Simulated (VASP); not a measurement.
# YZn (Pm-3m) in VASP: further runs

YZn is run at these levels: r2SCAN; tasks: single point.

All numbers are computed with VASP 6.6.1; they aren't measurements. Logs are shortened: lines on timing, memory, paths and dates and some standing lists are left out, and cuts for length are marked.

**1. The cell of the first run**

It takes space group Pm-3m (No. 221, cubic). Conventional cell: a = 3.577 Å, b = 3.577 Å, c = 3.577 Å, α = 90.00°, β = 90.00°, γ = 90.00°. Within 4.1 Å of Y (site symmetry m-3m) lie 8 Zn at 3.10 Å and 6 Y at 3.58 Å. Zn (site symmetry m-3m) has 8 Y at 3.10 Å and 6 Zn at 3.58 Å within 4.1 Å.

**2. Single point, r2SCAN**

Contents of POSCAR:

```
YZn
1.0
    3.5769984100      0.0000000000      0.0000000000
    0.0000000000      3.5769984100      0.0000000000
    0.0000000000      0.0000000000      3.5769984100
Y Zn
1 1
Direct
    0.0000000000      0.0000000000      0.0000000000
    0.5000000000      0.5000000000      0.5000000000
```

Contents of INCAR.step1:

```
SYSTEM = YZn
  ALGO = Normal
  EDIFF = 1E-4
  ENCUT = 520
  GGA = PE
  ISMEAR = 0
  LASPH = .TRUE.
  LCHARG = .FALSE.
  LREAL = .FALSE.
  LWAVE = .TRUE.
  NBANDS = 18
  NELM = 80
  PREC = Accurate
  SIGMA = 0.05
```

Contents of INCAR.step2:

```
SYSTEM = YZn
  ALGO = Normal
  EDIFF = 1E-7
  ENCUT = 520
  ISIF = 2
  ISMEAR = 0
  ISTART = 1
  LASPH = .TRUE.
  LCHARG = .FALSE.
  LMIXTAU = .TRUE.
  LREAL = .FALSE.
  LWAVE = .FALSE.
  METAGGA = R2SCAN
  NBANDS = 18
  NELM = 80
  PREC = Accurate
  SIGMA = 0.05
```

Contents of KPOINTS:

```
k-points
0
G
  10 10 10
  0 0 0
```

Potentials or basis: VASP PAW PBE potentials, release 64 (Y_sv, Zn).

On the command line:

```bash
cat potpaw_PBE.64/Y_sv/POTCAR potpaw_PBE.64/Zn/POTCAR > POTCAR
cp INCAR.step1 INCAR
mpirun -np 1 vasp_std > vasp.out
cp INCAR.step2 INCAR
mpirun -np 1 vasp_std > vasp.out
```

OUTCAR:

```text
SYSTEM = YZn
   EDIFF = 1E-7
   ENCUT = 520
   ISIF = 2
   ISMEAR = 0
   ISTART = 1
   LASPH = .TRUE.
   LREAL = .FALSE.
   METAGGA = R2SCAN
   NELM = 80
   PREC = Accurate

 ion  position               nearest neighbor table
   1  0.000  0.000  0.000-   2 3.10   2 3.10   2 3.10   2 3.10   2 3.10   2 3.10   2 3.10   2 3.10

   2  0.500  0.500  0.500-   1 3.10   1 3.10   1 3.10   1 3.10   1 3.10   1 3.10   1 3.10   1 3.10

  LATTYP: Found a simple cubic cell.
 ALAT       =     3.5769984100

  Lattice vectors:

 A1 = (   3.5769984100,   0.0000000000,   0.0000000000)
 A2 = (   0.0000000000,   3.5769984100,   0.0000000000)
 A3 = (   0.0000000000,   0.0000000000,   3.5769984100)

Analysis of symmetry for initial positions (statically):
=====================================================================
 Subroutine PRICEL returns:
 Original cell was already a primitive cell.

 Routine SETGRP: Setting up the symmetry group for a
 simple cubic supercell.

 Subroutine GETGRP returns: Found 48 space group operations
 (whereof 48 operations were pure point group operations)
 out of a pool of 48 trial point group operations.

The static configuration has the point symmetry O_h .

Analysis of symmetry for dynamics (positions and initial velocities):
=====================================================================
 Subroutine PRICEL returns:
 Original cell was already a primitive cell.

 Routine SETGRP: Setting up the symmetry group for a
 simple cubic supercell.

 Subroutine GETGRP returns: Found 48 space group operations
 (whereof 48 operations were pure point group operations)
 out of a pool of 48 trial point group operations.

The dynamic configuration has the point symmetry O_h .

 Subroutine INISYM returns: Found 48 space group operations
 (whereof 48 operations are pure point group operations),
 and found     1 'primitive' translations

----------------------------------------------------------------------------------------

                                     Primitive cell

  volume of cell :      45.7674

  direct lattice vectors                    reciprocal lattice vectors
     3.576998410  0.000000000  0.000000000     0.279564005  0.000000000  0.000000000
     0.000000000  3.576998410  0.000000000     0.000000000  0.279564005  0.000000000
     0.000000000  0.000000000  3.576998410     0.000000000  0.000000000  0.279564005

  length of vectors
     3.576998410  3.576998410  3.576998410     0.279564005  0.279564005  0.279564005

  position of ions in fractional coordinates (direct lattice)
     0.000000000  0.000000000  0.000000000
     0.500000000  0.500000000  0.500000000

  ion indices of the primitive-cell ions
   primitive index   ion index
                 1           1
                 2           2

----------------------------------------------------------------------------------------

 KPOINTS: k-points

Automatic generation of k-mesh.
 Grid dimensions read from file:
 generate k-points for:   10   10   10

 Generating k-lattice:

  Cartesian coordinates                     Fractional coordinates (reciprocal lattice)
     0.027956400  0.000000000  0.000000000     0.100000000  0.000000000  0.000000000
     0.000000000  0.027956400  0.000000000     0.000000000  0.100000000  0.000000000
     0.000000000  0.000000000  0.027956400     0.000000000  0.000000000  0.100000000

  Length of vectors
     0.027956400  0.027956400  0.027956400

  Shift w.r.t. Gamma in fractional coordinates (k-lattice)
     0.000000000  0.000000000  0.000000000

 Subroutine IBZKPT returns following result:
 ===========================================

 Found     56 irreducible k-points:

 Following reciprocal coordinates:
            Coordinates               Weight
  0.000000  0.000000  0.000000      1.000000
  0.100000  0.000000  0.000000      6.000000
  0.200000  0.000000  0.000000      6.000000
  0.300000  0.000000  0.000000      6.000000
  0.400000  0.000000  0.000000      6.000000
  0.500000  0.000000  0.000000      3.000000
[... 16 lines left out ...]
  0.200000  0.100000  0.100000     24.000000
  0.300000  0.100000  0.100000     24.000000
 [... further k-points ...]
   k-points           NKPTS =     56   k-points in BZ     NKDIM =     56   number of bands    NBANDS=     18
   number of dos      NEDOS =    301   number of ions     NIONS =      2
   total plane-waves  NPLWV =  21952
   dimension x,y,z NGX =    28 NGY =   28 NGZ =   28
   dimension x,y,z NGXF=    56 NGYF=   56 NGZF=   56
   ions per type =               1   1
   NGX,Y,Z   is equivalent  to a cutoff of  13.01, 13.01, 13.01 a.u.
   NGXF,Y,Z  is equivalent  to a cutoff of  26.03, 26.03, 26.03 a.u.
 SYSTEM =  YZn
   PREC   = accura    normal or accurate (medium, high low for compatibility)
   ISTART =      1    job   : 0-new  1-cont  2-samecut
   ICHARG =      0    charge: 1-file 2-atom 10-const
   ISPIN  =      1    spin polarized calculation?
   LNONCOLLINEAR =      F non collinear calculations
   LSORBIT =      F    spin-orbit coupling
   LASPH  =      T    aspherical Exc in radial PAW
   ENCUT  =  520.0 eV  38.22 Ry    6.18 a.u.   6.65  6.65  6.65*2*pi/ulx,y,z
   NELM   =     80;   NELMIN=  2; NELMDL=  0     # of ELM steps
   EDIFF  = 0.1E-06   stopping-criterion for ELM
   LREAL  =      F    real-space projection
   EDIFFG = 0.1E-05   stopping-criterion for IOM
   NSW    =      0    number of steps for IOM
   IBRION =     -1    ionic relax: 0-MD 1-quasi-New 2-CG
   NFREE  =      0    steps in history (QN), initial steepest desc. (CG)
   ISIF   =      2    stress and relaxation
   ISYM   =      2    0-nonsym 1-usesym 2-fastsym
   POTIM  = 0.5000    time-step for ionic-motion
   TEBEG  =    0.0;   TEEND  =   0.0 temperature during run
   PSTRESS=    0.0 pullay stress
   NELECT =      23.0000    total number of electrons
   NUPDOWN=      -1.0000    fix difference up-down
   EMIN   =  10.00;   EMAX   =-10.00  energy-range for DOS
   EFERMI =   0.00;   METHOD = LEGACY
   ISMEAR =     0;   SIGMA  =   0.05  broadening in eV -4-tet -1-fermi 0-gaus
   EFERMI_NEDOS =   21; number of points for ismear=-14 and -15
   IALGO  =     38    algorithm
   IMIX   =      4    mixing-type and parameters
     AMIX     =   0.40;   BMIX     =  1.00
     AMIX_MAG =   1.60;   BMIX_MAG =  1.00
  volume/ion in A,a.u.               =      22.88       154.43
  Fermi-wavevector in a.u.,A,eV,Ry     =   1.301564  2.459598 23.049188  1.694068
  Thomas-Fermi vector in A             =   2.432689
   LORBIT       =      0    0 simple, 1 ext, 2 COOP (PROOUT), +10 PAW based schemes
   METAGGA = R2SCAN    functional components
   LHFCALC =     F    Hartree Fock is set to
   AEXX    =    0.0000 exact exchange contribution
   IVDW    =     0    specifies the selected vdW correction
   LEPSILON=     F    determine dielectric tensor
   LRPA    =     F    only Hartree local field effects (RPA)
 non-spin polarized calculation
 Gauss-broadening in eV      SIGMA  =   0.05
  energy-cutoff  :      520.00
  volume of cell :       45.77
 maximum number of plane-waves:      1248
 NGX is ok and might be reduce to    28
   NGX = 13   NGY = 13   NGZ = 13

 number of electron      22.9999989 magnetization

 Free energy of the ion-electron system (eV)
  ---------------------------------------------------
  ext. energy  EPLUGINS =         0.00000000
  ---------------------------------------------------
  free energy    TOTEN  =       -29.98849320 eV

  energy without entropy =      -29.98464873  energy(sigma->0) =      -29.98657097

 E-fermi :   3.1693     XC(G=0): -11.1336

 val. band max:        3.1613415147   @ k =   0.4000   0.2000   0.2000
 cond. band min:       3.1805690321   @ k =   0.2000   0.2000   0.2000
 fundamental gap:      0.0192275174
 Fermi energy:         3.1692996344

 k-point     1 :       0.0000    0.0000    0.0000
  band No.  band energies     occupation
      1     -41.1998      2.00000
      2     -20.3880      2.00000
      3     -20.3880      2.00000
      4     -20.3880      2.00000
      5      -4.2234      2.00000
      6      -4.1901      2.00000
[... 10 lines left out ...]
     17       8.0167      0.00000
     18       8.0167      0.00000

 k-point     2 :       0.1000    0.0000    0.0000
  band No.  band energies     occupation
      1     -41.1975      2.00000
      2     -20.4216      2.00000
      3     -20.3851      2.00000
      4     -20.3851      2.00000
      5      -4.1837      2.00000
      6      -4.1735      2.00000
[... 10 lines left out ...]
     17       8.9950      0.00000
     18       8.9950      0.00000

 k-point     3 :       0.2000    0.0000    0.0000
  band No.  band energies     occupation
      1     -41.1914      2.00000
      2     -20.5084      2.00000
      3     -20.3775      2.00000
      4     -20.3775      2.00000
      5      -4.1671      2.00000
      6      -4.1287      2.00000
[... 10 lines left out ...]
     17      10.1816      0.00000
     18      10.1816      0.00000

 k-point     4 :       0.3000    0.0000    0.0000
  band No.  band energies     occupation
      1     -41.1839      2.00000
      2     -20.6135      2.00000
      3     -20.3682      2.00000
      4     -20.3682      2.00000
      5      -4.1464      2.00000
      6      -4.0753      2.00000
[... 375 lines left out ...]
      4     -20.4128      2.00000
      5      -4.1526      2.00000
      6      -4.1526      2.00000
[... 10 lines left out ...]
     17       8.9779      0.00000
     18       9.2970      0.00000

 k-point    23 :       0.2000    0.1000    0.1000
  band No.  band energies     occupation
      1     -41.1868      2.00000
      2     -20.5012      2.00000
      3     -20.4089      2.00000
      4     -20.4049      2.00000
      5      -4.1392      2.00000
      6      -4.1064      2.00000
[... 10 lines left out ...]
     17       9.9188      0.00000
     18      10.1624      0.00000

 k-point    24 :       0.3000    0.1000    0.1000
  band No.  band energies     occupation
      1     -41.1794      2.00000
      2     -20.6046      2.00000
      3     -20.3985      2.00000
      4     -20.3951      2.00000
      5      -4.1226      2.00000
      6      -4.0556      2.00000
[... 10 lines left out ...]
     17      10.6168      0.00000
     18      11.2824      0.00000

 [... further k-points ...]

------------------------ aborting loop because EDIFF is reached ----------------------------------------

  FORCE on cell =-STRESS in cart. coord.  units (eV):
  Direction    XX          YY          ZZ          XY          YZ          ZX
  --------------------------------------------------------------------------------------
  -------------------------------------------------------------------------------------
  Total       -0.1657500     -0.1657500     -0.1657500      0.0000000      0.0000000     -0.0000000
  in kB       -5.8024034     -5.8024034     -5.8024034      0.0000000      0.0000000     -0.0000000
  external PRESSURE =      -5.8024034 kB  Pullay stress =       0.0000000 kB

 VOLUME and BASIS-vectors are now :
 -----------------------------------------------------------------------------
  energy-cutoff  :      520.00
  volume of cell :       45.77
      direct lattice vectors                 reciprocal lattice vectors
     3.576998410  0.000000000  0.000000000     0.279564005  0.000000000  0.000000000
     0.000000000  3.576998410  0.000000000     0.000000000  0.279564005  0.000000000
     0.000000000  0.000000000  3.576998410     0.000000000  0.000000000  0.279564005

 POSITION                                       TOTAL-FORCE (eV/Angst)
 -----------------------------------------------------------------------------------
      0.00000      0.00000      0.00000         0.000000      0.000000      0.000000
      1.78850      1.78850      1.78850         0.000000      0.000000      0.000000
 -----------------------------------------------------------------------------------
    total drift:                                0.000000      0.000000      0.000000

  FREE ENERGIE OF THE ION-ELECTRON SYSTEM (eV)
  ---------------------------------------------------
  free  energy   TOTEN  =       -29.9884931994 eV

  energy  without entropy=      -29.9846487329  energy(sigma->0) =      -29.98657097
```

It took 6.9 min on 1 thread of AMD EPYC 7R13, shared host; peak memory 0.19 GiB.

Results:

```yaml
Free_energy: -29.9885 eV
Pressure: -0.6 GPa
```

Caveat: the PAW data sets were made with another functional, which shifts forces and pressure a little.

[end of part 1 of 2]
